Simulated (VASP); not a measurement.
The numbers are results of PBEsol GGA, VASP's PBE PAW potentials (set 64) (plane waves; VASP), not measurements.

The input files of a VASP run:

KPOINTS:
```
Regular mesh
0
gamma
 6 6 6
0 0 0
```

### POSCAR
```
Mg2Sn
1
    0.0000000000     3.3800000000     3.3800000000
    3.3800000000     0.0000000000     3.3800000000
    3.3800000000     3.3800000000     0.0000000000
Mg Sn
2 1
Direct
  0.2500000000   0.2500000000   0.2500000000
  0.7500000000   0.7500000000   0.7500000000
  0.0000000000   0.0000000000   0.0000000000
```

INCAR:
```
ALGO=Normal
EDIFF=1E-6
EDIFFG=-0.01
ENCUT=520
GGA=PS
IBRION=2
ISIF=3
ISMEAR=0
LASPH=.TRUE.
LCHARG=.FALSE.
LMAXMIX=4
LREAL=.FALSE.
LWAVE=.FALSE.
NELM=100
NSW=60
PREC=Accurate
SIGMA=0.05
SYSTEM=Mg2Sn
```

POTCAR, in this order: Mg Sn_d (PBE.64 set). Program: vasp_std.

The run wrote:

OUTCAR:
```
 ion  position               nearest neighbor table
   1  0.250  0.250  0.250-   3 2.93   3 2.93   3 2.93   3 2.93   2 3.38   2 3.38   2 3.38   2 3.38
                             2 3.38   2 3.38
   2  0.750  0.750  0.750-   3 2.93   3 2.93   3 2.93   3 2.93   1 3.38   1 3.38   1 3.38   1 3.38
                             1 3.38   1 3.38
   3  0.000  0.000  0.000-   1 2.93   2 2.93   2 2.93   2 2.93   2 2.93   1 2.93   1 2.93   1 2.93
  LATTYP: Found a face centered cubic cell.
 ALAT       =     6.7600000000
 Subroutine PRICEL returns:
 Original cell was already a primitive cell.
 Subroutine GETGRP returns: Found 48 space group operations
The static configuration has the point symmetry O_h .
The dynamic configuration has the point symmetry O_h .
 Subroutine INISYM returns: Found 48 space group operations
 Subroutine IBZKPT returns following result:
 Found     16 irreducible k-points:

 Following reciprocal coordinates:
            Coordinates               Weight
  0.000000  0.000000  0.000000      1.000000
  0.166667  0.000000  0.000000      8.000000
  0.333333  0.000000  0.000000      8.000000
  0.500000  0.000000  0.000000      4.000000
  0.166667  0.166667  0.000000      6.000000
  0.333333  0.166667  0.000000     24.000000
  0.500000  0.166667  0.000000     24.000000
 -0.333333  0.166667  0.000000     24.000000
 -0.166667  0.166667  0.000000     12.000000
  0.333333  0.333333  0.000000      6.000000
  0.500000  0.333333  0.000000     24.000000
 -0.333333  0.333333  0.000000     12.000000
  0.500000  0.500000  0.000000      3.000000
  0.500000  0.333333  0.166667     24.000000
 -0.333333  0.333333  0.166667     24.000000
 -0.333333  0.500000  0.166667     12.000000
   k-points           NKPTS =     16   k-points in BZ     NKDIM =     16   number of bands    NBANDS=     13
   number of dos      NEDOS =    301   number of ions     NIONS =      3
   total plane-waves  NPLWV =  46656
   dimension x,y,z NGX =    36 NGY =   36 NGZ =   36
   dimension x,y,z NGXF=    72 NGYF=   72 NGZF=   72
...
```

OSZICAR:
```
       N       E                     dE             d eps       ncg     rms          rms(c)
DAV:   1     0.879595982634E+02    0.87960E+02   -0.86213E+03   416   0.144E+03
DAV:   2    -0.144024323244E+01   -0.89400E+02   -0.87618E+02   426   0.305E+02
DAV:   3    -0.848752445369E+01   -0.70473E+01   -0.69737E+01   554   0.833E+01
DAV:   4    -0.864847175161E+01   -0.16095E+00   -0.16092E+00   446   0.142E+01
DAV:   5    -0.865530293921E+01   -0.68312E-02   -0.68310E-02   610   0.276E+00    0.333E+00
DAV:   6    -0.838435159535E+01    0.27095E+00   -0.27457E-01   491   0.221E+00    0.184E+00
DAV:   7    -0.830587204132E+01    0.78480E-01   -0.23638E-01   476   0.338E+00    0.437E-01
DAV:   8    -0.830557517592E+01    0.29687E-03   -0.18514E-02   496   0.168E+00    0.170E-01
DAV:   9    -0.830548132485E+01    0.93851E-04   -0.26478E-03   516   0.560E-01    0.547E-02
DAV:  10    -0.830537643306E+01    0.10489E-03   -0.26163E-04   472   0.929E-02    0.196E-02
DAV:  11    -0.830537318898E+01    0.32441E-05   -0.47068E-05   542   0.624E-02    0.843E-03
DAV:  12    -0.830537330807E+01   -0.11908E-06   -0.48552E-06   446   0.146E-02
   1 F= -.83053733E+01 E0= -.83052981E+01  d E =-.830537E+01
       N       E                     dE             d eps       ncg     rms          rms(c)
DAV:   1    -0.831506355407E+01   -0.96904E-02   -0.18260E-01   511   0.713E+00    0.487E-01
DAV:   2    -0.830772176179E+01    0.73418E-02   -0.14109E-02   506   0.200E+00    0.215E-01
DAV:   3    -0.830628356189E+01    0.14382E-02   -0.37299E-03   506   0.978E-01    0.426E-02
DAV:   4    -0.830618857615E+01    0.94986E-04   -0.16956E-04   480   0.128E-01    0.120E-02
DAV:   5    -0.830618061133E+01    0.79648E-05   -0.97192E-06   584   0.274E-02    0.456E-03
DAV:   6    -0.830617891540E+01    0.16959E-05   -0.33369E-06   396   0.297E-02    0.147E-03
DAV:   7    -0.830617916066E+01   -0.24526E-06   -0.12634E-07   238   0.379E-03
   2 F= -.83061792E+01 E0= -.83060801E+01  d E =-.805853E-03
       N       E                     dE             d eps       ncg     rms          rms(c)
DAV:   1    -0.830639142853E+01   -0.21251E-03   -0.39065E-03   516   0.105E+00    0.710E-02
DAV:   2    -0.830623326555E+01    0.15816E-03   -0.30004E-04   496   0.291E-01    0.314E-02
DAV:   3    -0.830620327641E+01    0.29989E-04   -0.80820E-05   516   0.144E-01    0.616E-03
DAV:   4    -0.830620219046E+01    0.10860E-05   -0.36613E-06   432   0.190E-02    0.178E-03
DAV:   5    -0.830620222723E+01   -0.36771E-07   -0.16076E-07   238   0.426E-03
   3 F= -.83062022E+01 E0= -.83060991E+01  d E =-.828919E-03
```

OUTCAR:
```
------------------------ aborting loop because EDIFF is reached ----------------------------------------
  FORCE on cell =-STRESS in cart. coord.  units (eV):
  Direction    XX          YY          ZZ          XY          YZ          ZX
  --------------------------------------------------------------------------------------
  Total       -0.0015421     -0.0015421     -0.0015421     -0.0000000      0.0000000     -0.0000000
  in kB       -0.0322608     -0.0322608     -0.0322608     -0.0000000      0.0000000     -0.0000000
  external PRESSURE =      -0.0322608 kB  Pullay stress =       0.0000000 kB
  volume of cell :       76.59
      direct lattice vectors                 reciprocal lattice vectors
    -0.000000000  3.370583412  3.370583412    -0.148342272  0.148342272  0.148342272
     3.370583412 -0.000000000  3.370583412     0.148342272 -0.148342272  0.148342272
     3.370583412  3.370583412  0.000000000     0.148342272  0.148342272 -0.148342272
  FREE ENERGIE OF THE ION-ELECTRON SYSTEM (eV)
  ---------------------------------------------------
  free  energy   TOTEN  =        -8.3062022272 eV

  energy  without entropy=       -8.3059960687  energy(sigma->0) =       -8.30609915

 reached required accuracy - stopping structural energy minimisation
```
(Selected blocks of OUTCAR.)

### CONTCAR
```
Mg2Sn
   1.00000000000000
    -0.0000000000000000    3.3705834123760305    3.3705834123760301
     3.3705834123760305   -0.0000000000000000    3.3705834123760301
     3.3705834123760305    3.3705834123760305    0.0000000000000000
  Mg              Sn
     2     1
Direct
     0.2500000000000000    0.2500000000000000    0.2500000000000000
     0.7500000000000000    0.7500000000000000    0.7500000000000000
     0.0000000000000000    0.0000000000000000    0.0000000000000000
```

The compound is Mg2Sn in the antifluorite structure. This run relaxes it. Symmetry was kept, so distortions that lower it aren't found.
